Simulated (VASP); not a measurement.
Computed with PBE GGA, VASP's PBE PAW potentials (set 64) (plane waves; VASP).

A VASP calculation is set up with these files.

**INCAR**
```
! general
SYSTEM  = ZrO2(110) slab
PREC    = Normal
ENCUT   = 450
LREAL   = Auto
LASPH   = T

! electronic loop
EDIFF   = 1E-5
NELM    = 100
NELMIN  = 4
ALGO    = Normal
LMAXMIX = 4

! smearing
ISMEAR  = 0
SIGMA   = 0.05

! functional
GGA     = PE

! ions
IBRION  = 2
NSW     = 120
ISIF    = 2
EDIFFG  = -0.03

! output
LWAVE   = T
LCHARG  = F

! other
LDIPOL  = T
IDIPOL  = 3
DIPOL   = 0.5 0.5 0.5
```

KPOINTS:
```
K-points
0
G
  6 4 1
0 0 0
```

**POSCAR**
```
ZrO2(110) slab
1
    3.6192623179     0.0000000000     0.0000000000
    0.0000000000     5.1184091678    -0.0000000000
   -0.0000000000    -0.0000000000    29.5607677942
Zr O
8 16
Direct
  0.0000000000   0.0000000000   0.2943706844
  0.5000000000   0.5000000000   0.3393526783
  0.0000000000   0.0000000000   0.4117403497
  0.5000000000   0.5000000000   0.4675361163
  0.0000000000   0.0000000000   0.5324638837
  0.5000000000   0.5000000000   0.5882596503
  0.0000000000   0.0000000000   0.6606473217
  0.5000000000   0.5000000000   0.7056293156
  0.5000000000   0.2404080813   0.2846438238
  0.0000000000   0.2536020672   0.3466958907
  0.0000000000   0.7463979328   0.3466958907
  0.5000000000   0.7595919187   0.2846438238
  0.5000000000   0.2495188671   0.4077019812
  0.0000000000   0.2498143450   0.4695458466
  0.0000000000   0.7501856550   0.4695458466
  0.5000000000   0.7504811329   0.4077019812
  0.5000000000   0.2501856550   0.5304541534
  0.0000000000   0.2504811329   0.5922980188
  0.0000000000   0.7495188671   0.5922980188
  0.5000000000   0.7498143450   0.5304541534
  0.5000000000   0.2463979328   0.6533041093
  0.0000000000   0.2595919187   0.7153561762
  0.0000000000   0.7404080813   0.7153561762
  0.5000000000   0.7536020672   0.6533041093
```

POTCAR, in this order: Zr_sv O (PBE.64 set). Program: vasp_std.

The resulting files:

**OSZICAR**
```
...
   4 F= -.22590189E+03 E0= -.22590189E+03  d E =-.113484E-01
       N       E                     dE             d eps       ncg     rms          rms(c)
DAV:   1    -0.225901891556E+03   -0.13033E-04   -0.51943E-04  2943   0.863E-02    0.699E-03
DAV:   2    -0.225901894321E+03   -0.27654E-05   -0.11254E-05  2125   0.138E-02    0.381E-03
DAV:   3    -0.225901896613E+03   -0.22921E-05   -0.15631E-06  1695   0.475E-03    0.199E-03
DAV:   4    -0.225901898844E+03   -0.22303E-05   -0.52652E-07  1792   0.256E-03
   5 F= -.22590190E+03 E0= -.22590190E+03  d E =-.113605E-01
       N       E                     dE             d eps       ncg     rms          rms(c)
DAV:   1    -0.225902116242E+03   -0.21963E-03   -0.10773E+00  2760   0.402E+00    0.276E-01
DAV:   2    -0.225903995606E+03   -0.18794E-02   -0.26291E-02  3240   0.630E-01    0.194E-01
DAV:   3    -0.225903960223E+03    0.35383E-04   -0.11562E-03  4120   0.118E-01    0.114E-01
DAV:   4    -0.225903958639E+03    0.15842E-05   -0.40377E-04  3256   0.702E-02    0.288E-02
DAV:   5    -0.225903945052E+03    0.13587E-04   -0.10411E-04  2917   0.414E-02    0.106E-02
DAV:   6    -0.225903945526E+03   -0.47316E-06   -0.14220E-05  1808   0.135E-02
   6 F= -.22590395E+03 E0= -.22590395E+03  d E =-.204668E-02
       N       E                     dE             d eps       ncg     rms          rms(c)
DAV:   1    -0.225903953389E+03   -0.83369E-05   -0.46682E-03  2793   0.265E-01    0.181E-02
DAV:   2    -0.225903962115E+03   -0.87253E-05   -0.11155E-04  3149   0.415E-02    0.129E-02
DAV:   3    -0.225903962753E+03   -0.63871E-06   -0.41719E-06  1759   0.802E-03    0.750E-03
DAV:   4    -0.225903964222E+03   -0.14685E-05   -0.32211E-06  1796   0.633E-03
   7 F= -.22590396E+03 E0= -.22590396E+03  d E =-.206538E-02
       N       E                     dE             d eps       ncg     rms          rms(c)
DAV:   1    -0.225904005652E+03   -0.42898E-04   -0.56403E-01  2760   0.295E+00    0.210E-01
DAV:   2    -0.225905035216E+03   -0.10296E-02   -0.13018E-02  3181   0.451E-01    0.139E-01
DAV:   3    -0.225905022646E+03    0.12569E-04   -0.62617E-04  4016   0.881E-02    0.699E-02
DAV:   4    -0.225905016090E+03    0.65565E-05   -0.11508E-04  3312   0.408E-02    0.156E-02
DAV:   5    -0.225905014759E+03    0.13304E-05   -0.32075E-05  2517   0.214E-02
   8 F= -.22590501E+03 E0= -.22590501E+03  d E =-.105054E-02
       N       E                     dE             d eps       ncg     rms          rms(c)
DAV:   1    -0.225905010682E+03    0.54074E-05   -0.11724E-02  2778   0.424E-01    0.307E-02
DAV:   2    -0.225905032713E+03   -0.22031E-04   -0.27423E-04  3189   0.647E-02    0.201E-02
DAV:   3    -0.225905033756E+03   -0.10428E-05   -0.89112E-06  2016   0.118E-02    0.984E-03
DAV:   4    -0.225905036408E+03   -0.26512E-05   -0.37494E-06  1776   0.749E-03
   9 F= -.22590504E+03 E0= -.22590504E+03  d E =-.107219E-02
       N       E                     dE             d eps       ncg     rms          rms(c)
DAV:   1    -0.225905169421E+03   -0.13566E-03   -0.27814E-01  2760   0.198E+00    0.737E-02
DAV:   2    -0.225905650350E+03   -0.48093E-03   -0.57966E-03  3128   0.265E-01    0.494E-02
DAV:   3    -0.225905630613E+03    0.19737E-04   -0.20436E-04  3933   0.508E-02    0.311E-02
DAV:   4    -0.225905625388E+03    0.52252E-05   -0.92542E-05  2864   0.410E-02
  10 F= -.22590563E+03 E0= -.22590563E+03  d E =-.588981E-03
       N       E                     dE             d eps       ncg     rms          rms(c)
DAV:   1    -0.225905705372E+03   -0.74758E-04   -0.39370E-02  2766   0.744E-01    0.312E-02
DAV:   2    -0.225905776347E+03   -0.70975E-04   -0.85849E-04  3234   0.101E-01    0.221E-02
DAV:   3    -0.225905772091E+03    0.42557E-05   -0.27474E-05  2600   0.209E-02    0.135E-02
DAV:   4    -0.225905773001E+03   -0.91006E-06   -0.21145E-05  2098   0.181E-02
  11 F= -.22590577E+03 E0= -.22590577E+03  d E =-.736593E-03
       N       E                     dE             d eps       ncg     rms          rms(c)
DAV:   1    -0.225905678889E+03    0.93202E-04   -0.15655E-01  2760   0.149E+00    0.566E-02
DAV:   2    -0.225905950704E+03   -0.27181E-03   -0.32990E-03  3128   0.199E-01    0.384E-02
DAV:   3    -0.225905938446E+03    0.12258E-04   -0.11512E-04  3645   0.387E-02    0.240E-02
DAV:   4    -0.225905936201E+03    0.22454E-05   -0.56973E-05  2805   0.313E-02
  12 F= -.22590594E+03 E0= -.22590594E+03  d E =-.899793E-03
       N       E                     dE             d eps       ncg     rms          rms(c)
DAV:   1    -0.225905940767E+03   -0.23207E-05   -0.25019E-01  2760   0.196E+00    0.878E-02
DAV:   2    -0.225906386019E+03   -0.44525E-03   -0.57708E-03  3231   0.287E-01    0.608E-02
DAV:   3    -0.225906377228E+03    0.87913E-05   -0.28157E-04  3639   0.588E-02    0.387E-02
DAV:   4    -0.225906377298E+03   -0.70431E-07   -0.10403E-04  2914   0.332E-02    0.191E-02
DAV:   5    -0.225906374974E+03    0.23245E-05   -0.15429E-05  1861   0.189E-02
  13 F= -.22590637E+03 E0= -.22590637E+03  d E =-.438773E-03
       N       E                     dE             d eps       ncg     rms          rms(c)
DAV:   1    -0.225906397835E+03   -0.20537E-04   -0.33115E-02  2760   0.713E-01    0.324E-02
DAV:   2    -0.225906459540E+03   -0.61705E-04   -0.78249E-04  3258   0.104E-01    0.223E-02
DAV:   3    -0.225906457916E+03    0.16235E-05   -0.31025E-05  2548   0.209E-02    0.140E-02
DAV:   4    -0.225906458450E+03   -0.53433E-06   -0.16292E-05  1778   0.141E-02
  14 F= -.22590646E+03 E0= -.22590646E+03  d E =-.522250E-03
       N       E                     dE             d eps       ncg     rms          rms(c)
DAV:   1    -0.225906276741E+03    0.18118E-03   -0.13211E-01  2760   0.142E+00    0.651E-02
DAV:   2    -0.225906511399E+03   -0.23466E-03   -0.30682E-03  3217   0.209E-01    0.446E-02
DAV:   3    -0.225906507422E+03    0.39766E-05   -0.15420E-04  3599   0.429E-02    0.283E-02
DAV:   4    -0.225906507279E+03    0.14330E-06   -0.56001E-05  2765   0.242E-02
  15 F= -.22590651E+03 E0= -.22590651E+03  d E =-.571078E-03
       N       E                     dE             d eps       ncg     rms          rms(c)
DAV:   1    -0.225906476513E+03    0.30908E-04   -0.19637E-02  2760   0.550E-01    0.227E-02
DAV:   2    -0.225906510202E+03   -0.33688E-04   -0.42809E-04  3097   0.778E-02    0.155E-02
DAV:   3    -0.225906509654E+03    0.54804E-06   -0.17491E-05  2135   0.152E-02    0.983E-03
DAV:   4    -0.225906509786E+03   -0.13230E-06   -0.70094E-06  1599   0.105E-02
  16 F= -.22590651E+03 E0= -.22590651E+03  d E =-.573586E-03
       N       E                     dE             d eps       ncg     rms          rms(c)
DAV:   1    -0.225906630477E+03   -0.12082E-03   -0.52855E-02  2760   0.828E-01    0.349E-02
DAV:   2    -0.225906712705E+03   -0.82228E-04   -0.93040E-04  2853   0.103E-01    0.194E-02
DAV:   3    -0.225906706688E+03    0.60171E-05   -0.27451E-05  2536   0.237E-02    0.114E-02
DAV:   4    -0.225906704426E+03    0.22613E-05   -0.16959E-05  2248   0.262E-02
  17 F= -.22590670E+03 E0= -.22590670E+03  d E =-.194640E-03
       N       E                     dE             d eps       ncg     rms          rms(c)
DAV:   1    -0.225906508043E+03    0.19864E-03   -0.47702E-01  2760   0.249E+00    0.108E-01
DAV:   2    -0.225907270808E+03   -0.76277E-03   -0.86129E-03  2878   0.312E-01    0.590E-02
DAV:   3    -0.225907218745E+03    0.52063E-04   -0.29824E-04  3736   0.754E-02    0.353E-02
DAV:   4    -0.225907199210E+03    0.19535E-04   -0.17964E-04  3048   0.845E-02    0.146E-02
DAV:   5    -0.225907201643E+03   -0.24326E-05   -0.77760E-05  2887   0.318E-02
  18 F= -.22590720E+03 E0= -.22590720E+03  d E =-.691857E-03
```

OUTCAR:
```
------------------------ aborting loop because EDIFF is reached ----------------------------------------
  FORCE on cell =-STRESS in cart. coord.  units (eV):
  Direction    XX          YY          ZZ          XY          YZ          ZX
  --------------------------------------------------------------------------------------
  Total      -13.7283391      4.6456382     -1.5166345      0.0000000      0.0000000      0.0000000
  in kB      -40.1659283     13.5920574     -4.4373198      0.0000000      0.0000000      0.0000000
  external PRESSURE =     -10.3370636 kB  Pullay stress =       0.0000000 kB
  volume of cell :      547.61
      direct lattice vectors                 reciprocal lattice vectors
     3.619262318  0.000000000  0.000000000     0.276299398  0.000000000  0.000000000
     0.000000000  5.118409168  0.000000000     0.000000000  0.195373204  0.000000000
     0.000000000  0.000000000 29.560767794     0.000000000  0.000000000  0.033828621
 POSITION                                       TOTAL-FORCE (eV/Angst)
 -----------------------------------------------------------------------------------
      0.00000      0.00000      8.67874         0.000000      0.000000     -0.000541
      1.80963      2.55920     10.01442         0.000000      0.000000     -0.019651
      0.00000      0.00000     12.18679         0.000000      0.000000     -0.017752
      1.80963      2.55920     13.77190         0.000000      0.000000      0.025489
      0.00000      0.00000     15.78887         0.000000      0.000000     -0.025489
      1.80963      2.55920     17.37398         0.000000      0.000000      0.017752
      0.00000      0.00000     19.54634         0.000000      0.000000      0.019651
      1.80963      2.55920     20.88203         0.000000      0.000000      0.000541
      1.80963      1.22971      8.39617         0.000000      0.007409     -0.014635
      0.00000      1.29567     10.24007         0.000000     -0.010486     -0.011801
      0.00000      3.82273     10.24007         0.000000      0.010486     -0.011801
      1.80963      3.88870      8.39617         0.000000     -0.007409     -0.014635
      1.80963      1.27115     12.05999         0.000000      0.006023     -0.023393
      0.00000      1.28276     13.87905         0.000000      0.015475     -0.021636
      0.00000      3.83565     13.87905         0.000000     -0.015475     -0.021636
      1.80963      3.84725     12.05999         0.000000     -0.006023     -0.023393
      1.80963      1.27645     15.68172         0.000000     -0.015475      0.021636
      0.00000      1.28805     17.50078         0.000000     -0.006023      0.023393
      0.00000      3.83036     17.50078         0.000000      0.006023      0.023393
      1.80963      3.84196     15.68172         0.000000      0.015475      0.021636
      1.80963      1.26353     19.32070         0.000000      0.010486      0.011801
      0.00000      1.32950     21.16460         0.000000     -0.007409      0.014635
      0.00000      3.78891     21.16460         0.000000      0.007409      0.014635
      1.80963      3.85488     19.32070         0.000000     -0.010486      0.011801
 -----------------------------------------------------------------------------------
    total drift:                                0.000000      0.000000     -0.000000
  FREE ENERGIE OF THE ION-ELECTRON SYSTEM (eV)
  ---------------------------------------------------
  free  energy   TOTEN  =      -225.9072016429 eV

  energy  without entropy=     -225.9072016429  energy(sigma->0) =     -225.90720164

 reached required accuracy - stopping structural energy minimisation
```
(Selected blocks of OUTCAR.)

**CONTCAR**
```
ZrO2(110) slab
   1.00000000000000
     3.6192623179000001    0.0000000000000000    0.0000000000000000
     0.0000000000000000    5.1184091678000003    0.0000000000000000
     0.0000000000000000    0.0000000000000000   29.5607677942000002
  Zr              O
     8    16
Direct
     0.0000000000000000    0.0000000000000000    0.2935896659991464
     0.5000000000000000    0.5000000000000000    0.3387741307583747
     0.0000000000000000    0.0000000000000000    0.4122622225797357
     0.5000000000000000    0.5000000000000000    0.4658842174366140
     0.0000000000000000    0.0000000000000000    0.5341157825633858
     0.5000000000000000    0.5000000000000000    0.5877377774202646
     0.0000000000000000    0.0000000000000000    0.6612258692416252
     0.5000000000000000    0.5000000000000000    0.7064103340008538
     0.5000000000000000    0.2402517997388113    0.2840309157724147
     0.0000000000000000    0.2531401596286515    0.3464074816019090
     0.0000000000000000    0.7468598403713482    0.3464074816019090
     0.5000000000000000    0.7597482002611816    0.2840309157724147
     0.5000000000000000    0.2483495076148749    0.4079727844989836
     0.0000000000000000    0.2506161825627918    0.4695090254531096
     0.0000000000000000    0.7493838174372082    0.4695090254531096
     0.5000000000000000    0.7516504923851249    0.4079727844989836
     0.5000000000000000    0.2493838174372082    0.5304909745468904
     0.0000000000000000    0.2516504923851252    0.5920272155010162
     0.0000000000000000    0.7483495076148751    0.5920272155010162
     0.5000000000000000    0.7506161825627918    0.5304909745468904
     0.5000000000000000    0.2468598403713485    0.6535925183980910
     0.0000000000000000    0.2597482002611817    0.7159690842275853
     0.0000000000000000    0.7402517997388184    0.7159690842275853
     0.5000000000000000    0.7531401596286518    0.6535925183980910
```

At this cut-off the stress carries a Pulay error, which pulls relaxed volumes low.

The cell is a thin slab with vacuum, built from ZrO2 (fluorite, the high-temperature cubic form, which is unstable at 0 K; the monoclinic form is the stable one): (110) face.
